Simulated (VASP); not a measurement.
# SnGeO4 (Cmmm) in VASP: notebook

Aim: see how the results for SnGeO4 move with the level of theory and the settings. Levels: LDA, PBEsol, PBE. Tasks: band structure.

Everything below comes from runs of VASP 6.6.1. Logs are shortened: lines on timing, memory, paths and dates and some standing lists are left out, and cuts for length are marked.

### Step 1. The crystal as given

The structure is orthorhombic, space group Cmmm (No. 65). The conventional cell has a = 6.152 Å, b = 6.207 Å, c = 2.963 Å, α = 90.00°, β = 90.00°, γ = 90.00°. Ge (site symmetry mmm) is surrounded by 6 O at 1.78 to 1.87 Å. Sn (site symmetry mmm) has 6 O at 1.96 to 1.97 Å as nearest neighbours. O (site symmetry 2mm) is surrounded by 1 Ge at 1.78 Å and 2 Sn at 1.97 Å. Around O (site symmetry m2m) lie 2 Ge at 1.87 Å and 1 Sn at 1.96 Å.

The cell comes from a database or a generator and needn't be the stable form of this composition.

### Step 2. Band structure, LDA

File INCAR:

```
PREC = Accurate
ENCUT = 300
EDIFF = 1E-7
ISMEAR = 0
SIGMA = 0.02
LREAL = False
LASPH = True
NELM = 80
ALGO = Fast
ISIF = 2
LWAVE = False
LCHARG = False
GGA = CA
KPAR = 2
```

File KPOINTS:

```
Automatic mesh
0
Gamma
  6 4 4
```

File POSCAR:

```
SnGeO4                                  
1.0
    0.0000000000      0.0000000000      2.9629169660
    4.3695759523      0.0197654015      0.0000000000
    0.0197654015      4.3695759523      0.0000000000
  Ge              Sn              O             
     1     1     4
Direct
     0.5000000000000000    0.5000000000000000    0.5000000000000000
     0.0000000000000000    0.0000000000000000    0.0000000000000000
     0.5000000000000000    0.2105959794988647    0.7894040205011353
     0.5000000000000000    0.7894040205011353    0.2105959794988647
     0.0000000000000000    0.3157636221328023    0.3157636221328023
     0.0000000000000000    0.6842363778671975    0.6842363778671975
```

File KPOINTS_OPT:

```
path GXMGZRAZ,XR,MA
15
line-mode
reciprocal
 0.0000000000  0.0000000000  0.0000000000  G
 0.0000000000  0.0000000000  0.5000000000  X

 0.0000000000  0.0000000000  0.5000000000  X
 0.0000000000  0.5000000000  0.5000000000  M

 0.0000000000  0.5000000000  0.5000000000  M
 0.0000000000  0.0000000000  0.0000000000  G

 0.0000000000  0.0000000000  0.0000000000  G
 0.5000000000  0.0000000000  0.0000000000  Z

 0.5000000000  0.0000000000  0.0000000000  Z
 0.5000000000  0.0000000000  0.5000000000  R

 0.5000000000  0.0000000000  0.5000000000  R
 0.5000000000  0.5000000000  0.5000000000  A

 0.5000000000  0.5000000000  0.5000000000  A
 0.5000000000  0.0000000000  0.0000000000  Z

 0.0000000000  0.0000000000  0.5000000000  X
 0.5000000000  0.0000000000  0.5000000000  R

 0.0000000000  0.5000000000  0.5000000000  M
 0.5000000000  0.5000000000  0.5000000000  A
```

Potentials or basis: VASP PAW LDA potentials, release 64 (Ge_d, Sn_d, O).

Command:

```sh
$ cat potpaw_LDA.64/Ge_d/POTCAR potpaw_LDA.64/Sn_d/POTCAR potpaw_LDA.64/O/POTCAR > POTCAR
$ mpirun -np 2 vasp_std > vasp.out
```

OUTCAR:

```text
PREC = Accurate
   ENCUT = 300
   EDIFF = 1E-7
   ISMEAR = 0
   LREAL = False
   LASPH = True
   NELM = 80
   ISIF = 2
   GGA = CA

 ion  position               nearest neighbor table
   1  0.500  0.500  0.500-   3 1.78   4 1.78   5 1.87   6 1.87   5 1.87   6 1.87
   2  0.000  0.000  0.000-   5 1.96   6 1.96   3 1.97   4 1.97   3 1.97   4 1.97
   3  0.500  0.211  0.789-   1 1.78   2 1.97   2 1.97
   4  0.500  0.789  0.211-   1 1.78   2 1.97   2 1.97
   5  0.000  0.316  0.316-   1 1.87   1 1.87   2 1.96
   6  0.000  0.684  0.684-   1 1.87   1 1.87   2 1.96

  LATTYP: Found a base centered orthorhombic cell.
 ALAT       =     6.1515610747
 B/A-ratio  =     1.0090879367
 C/A-ratio  =     0.4816528569

  Lattice vectors:

 A1 = (  -0.0197654015,  -4.3695759523,   0.0000000000)
 A2 = (   4.3695759523,   0.0197654015,   0.0000000000)
 A3 = (   0.0000000000,   0.0000000000,   2.9629169660)

Analysis of symmetry for initial positions (statically):
=====================================================================
 Subroutine PRICEL returns:
 Original cell was already a primitive cell.

 Routine SETGRP: Setting up the symmetry group for a
 base centered orthorhombic supercell.

 Subroutine GETGRP returns: Found  8 space group operations
 (whereof  8 operations were pure point group operations)
 out of a pool of  8 trial point group operations.

The static configuration has the point symmetry D_2h.

Analysis of symmetry for dynamics (positions and initial velocities):
=====================================================================
 Subroutine PRICEL returns:
 Original cell was already a primitive cell.

 Routine SETGRP: Setting up the symmetry group for a
 base centered orthorhombic supercell.

 Subroutine GETGRP returns: Found  8 space group operations
 (whereof  8 operations were pure point group operations)
 out of a pool of  8 trial point group operations.

The dynamic configuration has the point symmetry D_2h.

 Subroutine INISYM returns: Found  8 space group operations
 (whereof  8 operations are pure point group operations),
 and found     1 'primitive' translations

----------------------------------------------------------------------------------------

                                     Primitive cell

  volume of cell :      56.5704

  direct lattice vectors                    reciprocal lattice vectors
     0.000000000  0.000000000  2.962916966     0.000000000  0.000000000  0.337505239
     4.369575952  0.019765402  0.000000000     0.228859842 -0.001035228  0.000000000
     0.019765402  4.369575952  0.000000000    -0.001035228  0.228859842  0.000000000

  length of vectors
     2.962916966  4.369620656  4.369620656     0.337505239  0.228862183  0.228862183

  position of ions in fractional coordinates (direct lattice)
     0.500000000  0.500000000  0.500000000
     0.000000000  0.000000000  0.000000000
     0.500000000  0.210595979  0.789404021
     0.500000000  0.789404021  0.210595979
     0.000000000  0.315763622  0.315763622
     0.000000000  0.684236378  0.684236378

  ion indices of the primitive-cell ions
   primitive index   ion index
                 1           1
                 2           2
                 3           3
                 4           4
                 5           5
                 6           6

----------------------------------------------------------------------------------------

 KPOINTS: Automatic mesh

Automatic generation of k-mesh.
 Grid dimensions read from file:
 generate k-points for:    6    4    4

 Generating k-lattice:

  Cartesian coordinates                     Fractional coordinates (reciprocal lattice)
     0.000000000  0.000000000  0.056250873     0.166666667  0.000000000  0.000000000
     0.057214960 -0.000258807  0.000000000     0.000000000  0.250000000  0.000000000
    -0.000258807  0.057214960  0.000000000     0.000000000  0.000000000  0.250000000

  Length of vectors
     0.056250873  0.057215546  0.057215546

  Shift w.r.t. Gamma in fractional coordinates (k-lattice)
     0.000000000  0.000000000  0.000000000

 Subroutine IBZKPT returns following result:
 ===========================================

 Found     28 irreducible k-points:

 Following reciprocal coordinates:
            Coordinates               Weight
  0.000000  0.000000  0.000000      1.000000
  0.166667  0.000000  0.000000      2.000000
  0.333333  0.000000  0.000000      2.000000
  0.500000  0.000000  0.000000      1.000000
  0.000000  0.250000  0.000000      4.000000
  0.166667  0.250000  0.000000      8.000000
[... 16 lines left out ...]
  0.333333 -0.250000  0.250000      4.000000
  0.500000 -0.250000  0.250000      2.000000
 [... further k-points ...]
   k-points           NKPTS =     28   k-points in BZ     NKDIM =     28   number of bands    NBANDS=     31
   number of dos      NEDOS =    301   number of ions     NIONS =      6
   total plane-waves  NPLWV =  14112
   dimension x,y,z NGX =    18 NGY =   28 NGZ =   28
   dimension x,y,z NGXF=    36 NGYF=   56 NGZF=   56
   ions per type =               1   1   4
   NGX,Y,Z   is equivalent  to a cutoff of  10.10, 10.65, 10.65 a.u.
   NGXF,Y,Z  is equivalent  to a cutoff of  20.20, 21.31, 21.31 a.u.
 SYSTEM =  unknown system
   PREC   = accura    normal or accurate (medium, high low for compatibility)
   ISTART =      0    job   : 0-new  1-cont  2-samecut
   ICHARG =      2    charge: 1-file 2-atom 10-const
   ISPIN  =      1    spin polarized calculation?
   LNONCOLLINEAR =      F non collinear calculations
   LSORBIT =      F    spin-orbit coupling
   LASPH  =      T    aspherical Exc in radial PAW
   ENCUT  =  300.0 eV  22.05 Ry    4.70 a.u.   4.18  6.17  6.17*2*pi/ulx,y,z
   NELM   =     80;   NELMIN=  2; NELMDL= -5     # of ELM steps
   EDIFF  = 0.1E-06   stopping-criterion for ELM
   LREAL  =      F    real-space projection
   EDIFFG = 0.1E-05   stopping-criterion for IOM
   NSW    =      0    number of steps for IOM
   IBRION =     -1    ionic relax: 0-MD 1-quasi-New 2-CG
   NFREE  =      0    steps in history (QN), initial steepest desc. (CG)
   ISIF   =      2    stress and relaxation
   ISYM   =      2    0-nonsym 1-usesym 2-fastsym
   POTIM  = 0.5000    time-step for ionic-motion
   TEBEG  =    0.0;   TEEND  =   0.0 temperature during run
   PSTRESS=    0.0 pullay stress
   NELECT =      52.0000    total number of electrons
   NUPDOWN=      -1.0000    fix difference up-down
   EMIN   =  10.00;   EMAX   =-10.00  energy-range for DOS
   EFERMI =   0.00;   METHOD = LEGACY
   ISMEAR =     0;   SIGMA  =   0.02  broadening in eV -4-tet -1-fermi 0-gaus
   EFERMI_NEDOS =   21; number of points for ismear=-14 and -15
   IALGO  =     68    algorithm
   IMIX   =      4    mixing-type and parameters
     AMIX     =   0.40;   BMIX     =  1.00
     AMIX_MAG =   1.60;   BMIX_MAG =  1.00
  volume/ion in A,a.u.               =       9.43        63.63
  Fermi-wavevector in a.u.,A,eV,Ry     =   1.591767  3.008004 34.473392  2.533723
  Thomas-Fermi vector in A             =   2.690256
   LORBIT       =      0    0 simple, 1 ext, 2 COOP (PROOUT), +10 PAW based schemes
   GGA     = CA    functional components
   LHFCALC =     F    Hartree Fock is set to
   AEXX    =    0.0000 exact exchange contribution
   IVDW    =     0    specifies the selected vdW correction
   LEPSILON=     F    determine dielectric tensor
   LRPA    =     F    only Hartree local field effects (RPA)
 non-spin polarized calculation
 RMM-DIIS sequential band-by-band and
 Gauss-broadening in eV      SIGMA  =   0.02
  energy-cutoff  :      300.00
  volume of cell :       56.57
 maximum number of plane-waves:       684
 NGX is ok and might be reduce to    18
   NGX =  9   NGY = 13   NGZ = 13

 number of electron      51.9999937 magnetization

 Free energy of the ion-electron system (eV)
  ---------------------------------------------------
  ext. energy  EPLUGINS =         0.00000000
  ---------------------------------------------------
  free energy    TOTEN  =       -42.86066622 eV

  energy without entropy =      -42.86066622  energy(sigma->0) =      -42.86066622

 E-fermi :   7.4186     XC(G=0): -12.8928

 val. band max:        7.2544714237   @ k =   0.0000   0.0000   0.0000
 cond. band min:       9.8297975702   @ k =   0.0000   0.0000   0.0000
 fundamental gap:      2.5753261465
 Fermi energy:         7.4185867477

 k-point     1 :       0.0000    0.0000    0.0000
  band No.  band energies     occupation
      1     -16.8751      2.00000
      2     -16.5214      2.00000
      3     -16.5213      2.00000
      4     -16.3966      2.00000
      5     -16.3290      2.00000
      6     -13.9584      2.00000
[... 23 lines left out ...]
     30      14.8414      0.00000
     31      17.8980      0.00000

 k-point     2 :       0.1667    0.0000    0.0000
  band No.  band energies     occupation
      1     -16.8320      2.00000
      2     -16.5952      2.00000
      3     -16.4894      2.00000
      4     -16.3942      2.00000
      5     -16.3415      2.00000
      6     -13.6599      2.00000
[... 23 lines left out ...]
     30      16.1034      0.00000
     31      16.5422      0.00000

 k-point     3 :       0.3333    0.0000    0.0000
  band No.  band energies     occupation
      1     -16.7626      2.00000
      2     -16.7338      2.00000
      3     -16.4151      2.00000
      4     -16.3896      2.00000
      5     -16.3661      2.00000
      6     -13.9472      2.00000
[... 23 lines left out ...]
     30      17.2819      0.00000
     31      18.3907      0.00000

 k-point     4 :       0.5000    0.0000    0.0000
  band No.  band energies     occupation
      1     -16.7974      2.00000
      2     -16.7346      2.00000
      3     -16.3864      2.00000
      4     -16.3775      2.00000
      5     -16.3731      2.00000
      6     -14.1952      2.00000
[... 635 lines left out ...]
     30      15.8945      0.00000
     31      17.3677      0.00000

 k-point    23 :       0.3333   -0.2500    0.2500
  band No.  band energies     occupation
      1     -16.7756      2.00000
      2     -16.7359      2.00000
      3     -16.4146      2.00000
      4     -16.3871      2.00000
      5     -16.3673      2.00000
      6     -13.9574      2.00000
[... 23 lines left out ...]
     30      17.6363      0.00000
     31      17.8882      0.00000

 k-point    24 :       0.5000   -0.2500    0.2500
  band No.  band energies     occupation
      1     -16.8019      2.00000
      2     -16.7604      2.00000
      3     -16.3848      2.00000
      4     -16.3804      2.00000
      5     -16.3722      2.00000
      6     -14.1299      2.00000
[... 23 lines left out ...]
     30      18.1705      0.00000
     31      19.1648      0.00000

 [... further k-points ...]
[... 5 lines left out ...]
  --------------------------------------------------------------------------------------
  -------------------------------------------------------------------------------------
  Total       -7.0304887     -7.0304887     -6.4121283      0.0932708      0.0000000      0.0000000
  in kB     -199.1163474   -199.1163474   -181.6032448      2.6416009      0.0000000      0.0000000
  external PRESSURE =    -193.2786465 kB  Pullay stress =       0.0000000 kB

 VOLUME and BASIS-vectors are now :
 -----------------------------------------------------------------------------
  energy-cutoff  :      300.00
  volume of cell :       56.57
      direct lattice vectors                 reciprocal lattice vectors
     0.000000000  0.000000000  2.962916966     0.000000000  0.000000000  0.337505239
     4.369575952  0.019765402  0.000000000     0.228859842 -0.001035228  0.000000000
     0.019765402  4.369575952  0.000000000    -0.001035228  0.228859842  0.000000000

 POSITION                                       TOTAL-FORCE (eV/Angst)
 -----------------------------------------------------------------------------------
      2.19467      2.19467      1.48146        -0.000000      0.000000      0.000000
      0.00000      0.00000      0.00000        -0.000000      0.000000      0.000000
      0.93582      3.45352      1.48146        -0.053590      0.053590      0.000000
      3.45352      0.93582      1.48146         0.053590     -0.053590      0.000000
      1.38599      1.38599      0.00000        -0.079929     -0.079929      0.000000
      3.00335      3.00335      0.00000         0.079929      0.079929     -0.000000
 -----------------------------------------------------------------------------------
    total drift:                               -0.000000     -0.000000      0.000000

  FREE ENERGIE OF THE ION-ELECTRON SYSTEM (eV)
  ---------------------------------------------------
  free  energy   TOTEN  =       -42.8606662204 eV

  energy  without entropy=      -42.8606662204  energy(sigma->0) =      -42.86066622
```

Run time: 50 s. Hardware: 2 MPI ranks of Intel Xeon Platinum 8488C (Sapphire Rapids), shared host; peak memory 0.14 GiB.

The run converged, but a check on its numbers failed (symmetry, net force, bounds or a known fault of this set-up), so they aren't taken as properties of the crystal.

Caveat: the cutoff lies under the usual one of these potentials, so the numbers hold a large basis-set error; spin-orbit coupling is left out, which moves the levels of the heavy elements.

### Step 3. Band structure, PBEsol

This run uses another cell than the first one, of 10.67 Å³/atom, 1.132 times its volume.

File INCAR:

```
SYSTEM = SnGeO4
PREC = Accurate ; ENCUT = 520
EDIFF = 1E-6 ; ISMEAR = 0
SIGMA = 0.02 ; LREAL = .False.
LASPH = .True. ; NELM = 80
ALGO = Normal ; ISIF = 2
LWAVE = .False. ; LCHARG = .False.
GGA = PS ; NBANDS = 35
KPAR = 2
```

File KPOINTS:

```
Automatic mesh
0
Gamma
  11 7 7
  0 0 0
```

File POSCAR:

```
SnGeO4
1.0
    0.0000000000      0.0000000000      3.0730953300
    4.5651570100      0.0000000000      0.0000000000
    0.0000000000      4.5651570100      0.0000000000
Ge Sn O
1 1 4
Direct
    0.5000000000      0.5000000000      0.5000000000
    0.0000000000      0.0000000000      0.0000000000
    0.5000000000      0.1940277000      0.8059723000
    0.5000000000      0.8059723000      0.1940277000
    0.0000000000      0.3059723000      0.3059723000
    0.0000000000      0.6940277000      0.6940277000
```

KPOINTS_OPT: that of step 2 with these lines changed.

```diff
@@ -1,3 +1,3 @@
 path GXMGZRAZ,XR,MA
-15
+10
 line-mode
```

Potentials or basis: VASP PAW PBE potentials, release 64 (Ge_d, Sn_d, O).

Command:

```sh
$ cat potpaw_PBE.64/Ge_d/POTCAR potpaw_PBE.64/Sn_d/POTCAR potpaw_PBE.64/O/POTCAR > POTCAR
$ mpirun -np 2 vasp_std > vasp.out
```

Run time: 1.9 min. Hardware: 2 MPI ranks of Intel Xeon Platinum 8375C at 2.90GHz (Ice Lake), shared host; peak memory 0.4 GiB.

It converged, with:

```
Free energy             : -39.6233 eV
Pressure                : 6.2 GPa
Largest force           : 3.064 eV/Å
Band gap on the k mesh  : 1.00 eV, direct
Band gap along the path : 1.00 eV, direct
```

Forces in eV/Å, atoms in the order of the input:
```
Ge   0.000  0.000  0.000
Sn   0.000  0.000  0.000
O    2.166 -2.166  0.000
O   -2.166  2.166  0.000
O    2.044  2.044  0.000
O   -2.044 -2.044  0.000
```

Stress tensor (GPa, compression positive):
```
6.45 5.95 0.00
5.95 6.45 0.00
0.00 0.00 5.76
```

Levels at the corners of the path, in eV from the valence-band top:
| point | band 24 | band 25 | band 26 | band 27 | band 28 | band 29 |
| --- | --- | --- | --- | --- | --- | --- |
| Γ | -0.87 | -0.75 | 0.00 | 1.00 | 5.63 | 5.92 |
| X | -1.11 | -0.84 | -0.57 | 3.43 | 5.18 | 6.73 |
| X | -1.11 | -0.84 | -0.57 | 3.43 | 5.18 | 6.73 |
| M | -1.35 | -1.18 | -1.03 | 3.56 | 5.85 | 7.02 |
| M | -1.35 | -1.18 | -1.03 | 3.56 | 5.85 | 7.02 |
| Γ | -0.87 | -0.75 | 0.00 | 1.00 | 5.63 | 5.92 |
| Γ | -0.87 | -0.75 | 0.00 | 1.00 | 5.63 | 5.92 |
| Z | -1.85 | -1.57 | -1.45 | 4.61 | 7.47 | 10.13 |
| Z | -1.85 | -1.57 | -1.45 | 4.61 | 7.47 | 10.13 |
| R | -1.21 | -1.07 | -0.76 | 5.00 | 7.66 | 7.73 |
| R | -1.21 | -1.07 | -0.76 | 5.00 | 7.66 | 7.73 |
| A | -1.08 | -1.06 | -0.87 | 3.38 | 5.74 | 8.91 |
| A | -1.08 | -1.06 | -0.87 | 3.38 | 5.74 | 8.91 |
| Z | -1.85 | -1.57 | -1.45 | 4.61 | 7.47 | 10.13 |
| X | -1.11 | -0.84 | -0.57 | 3.43 | 5.18 | 6.73 |
| R | -1.21 | -1.07 | -0.76 | 5.00 | 7.66 | 7.73 |
| M | -1.35 | -1.18 | -1.03 | 3.56 | 5.85 | 7.02 |
| A | -1.08 | -1.06 | -0.87 | 3.38 | 5.74 | 8.91 |

Caveat: the PAW data sets were made with another functional, which shifts forces and pressure a little; spin-orbit coupling is left out, which moves the levels of the heavy elements. PBEsol gaps usually lie below the measured ones, often by a third to a half.

(Part 1 of 2 ends here.)
